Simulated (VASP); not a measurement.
These are PBEsol GGA, VASP's PBE PAW potentials (set 64) (plane waves; VASP) values and carry that method's errors. For the first row: Settings: 400 eV cut-off, 12×12×12 Γ-centred mesh, tetrahedra with Blöchl corrections, potentials La Si Rh_pv.

```json
[
 {"system": "LaRh$_{2}$Si$_{2}$ (space group I4/mmm)", "energy (eV/atom)": "-7.7356"},
 {"system": "La (dhcp)", "energy (eV/atom)": "-5.3468"},
 {"system": "Si (diamond)", "energy (eV/atom)": "-5.7459"},
 {"system": "Rh (fcc)", "energy (eV/atom)": "-8.1373"}
]
```

The references are the elements' solids at the same level; no temperature or zero-point terms are added.

**Question.** What is the formation energy per atom of LaRh2Si2?

**Answer.** The references average (1×(-5.3468) + 2×(-5.7459) + 2×(-8.1373))/5 = -6.6226 eV, so the formation energy is -7.7356 − (-6.6226) = -1.113 eV/atom.
